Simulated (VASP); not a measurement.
Calculation: PBE GGA, VASP's PBE PAW potentials (set 64) (plane waves; VASP). For the first row: Settings: 400 eV cut-off, 7×7×7 Γ-centred mesh, tetrahedra with Blöchl corrections, potentials V_sv Si.

```csv
system,energy (eV/atom)
V$_{3}$Si (A15),-8.5630
V (bcc),-8.9895
Si (diamond),-5.4240
```

The references are the elements' solids at the same level; no temperature or zero-point terms are added.

Q: What is the formation energy per atom of V3Si?

A: The references average (6×(-8.9895) + 2×(-5.4240))/8 = -8.0981 eV, so the formation energy is -8.5630 − (-8.0981) = -0.465 eV/atom.
